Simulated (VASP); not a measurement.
Given:

```
CELL_PARAMETERS angstrom
      6.82974     0.00000     0.00000
      0.00000     4.20516     0.00000
      0.00000     0.00000    26.16139
ATOMIC_POSITIONS crystal
  Cd 0.00000 0.00000 0.66241
  Cd 0.50000 0.50000 0.61600
  Cd 0.00000 0.50000 0.52320
  Cd 0.50000 0.00000 0.47680
  Cd 0.00000 0.00000 0.38400
  Cd 0.50000 0.50000 0.33759
  S  0.37700 0.00000 0.66241
  S  0.87700 0.50000 0.61600
  S  0.37700 0.50000 0.52320
  S  0.87700 0.00000 0.47680
  S  0.37700 0.00000 0.38400
  S  0.87700 0.50000 0.33759
```

Level of theory: PBE GGA, VASP's PBE PAW potentials (set 64) (plane waves; VASP). Numerical set-up: PREC = Normal, EDIFF = 1E-5, 400 eV cut-off, 3×5×1 Γ-centred mesh, Gaussian smearing of 0.050 eV, potentials Cd S.

Task: The ions are relaxed. Give the cell that the relaxation ends in.

Result: 
```
CELL_PARAMETERS angstrom
      6.82974     0.00000     0.00000
      0.00000     4.20516     0.00000
      0.00000     0.00000    26.16139
ATOMIC_POSITIONS crystal
  Cd 0.04534 0.00000 0.64021
  Cd 0.48457 0.50000 0.62180
  Cd 0.98584 0.50000 0.51905
  Cd 0.48584 0.00000 0.48095
  Cd 0.98457 0.00000 0.37820
  Cd 0.54534 0.50000 0.35979
  S  0.38406 0.00000 0.66922
  S  0.86727 0.50000 0.61377
  S  0.36391 0.50000 0.52622
  S  0.86391 0.00000 0.47378
  S  0.36727 0.00000 0.38623
  S  0.88406 0.50000 0.33078
```

Task: How much energy does the relaxation gain?

Result: The energy (σ→0) changes by -73.1 meV/atom, in 19 ionic steps.

The cell is a thin slab with vacuum, built from CdS (wurtzite): (100) face.
